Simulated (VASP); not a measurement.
Crystal: RuF2.

```
Ru F
1.0
     0.00000    2.40874    2.40874
     2.40874    0.00000    2.40874
     2.40874    2.40874    0.00000
Ru F
1 2
Direct
  0.00000 0.00000 0.00000
  0.25000 0.25000 0.25000
  0.75000 0.75000 0.75000
```

The cell comes from a database or a generator and needn't be the stable form of this composition.

Base run:

```yaml
Program: VASP 6.6.1
Functional: PBE
Potentials_or_basis: VASP PAW PBE potentials, release 64 (Ru_pv, F)
Cutoff: 520 eV
k_mesh: 7 × 7 × 7
Occupations: gaussian, width 0.05 eV
Spin: collinear spin, ferromagnetic start
Starting_moments: "[1.0, 0.0, 0.0] μB"
Fixed_moment: 1 μB
Hubbard_terms: Ru d U = 4 eV
```

Its results: pressure 66.7 GPa; site moments Ru +0.96; F +0.01 μB.

After a change of settings the same cell gave: pressure 66.1 GPa; site moments Ru +0.93; F +0.01 μB. Which change was it?
A. fixed moment from 1 μB to none; hubbard terms from Ru d U = 4 eV to Ru d U = 3 eV
B. fixed moment from 1 μB to none
C. hubbard terms from Ru d U = 4 eV to Ru d U = 3 eV

C.

Caveats: the pressure on the cell as given is tens of GPa; the total moment is fixed, so each spin has its own Fermi level.

Cost: 4 timed runs behind this (PBE+U single point; inputs of 3 atoms) took 31 to 48 s of wall time each, on one MPI rank of Intel Xeon Platinum 8375C (Ice Lake). Launch command: `mpirun -np 1 vasp_std > vasp.out`. The hosts were shared with other jobs.
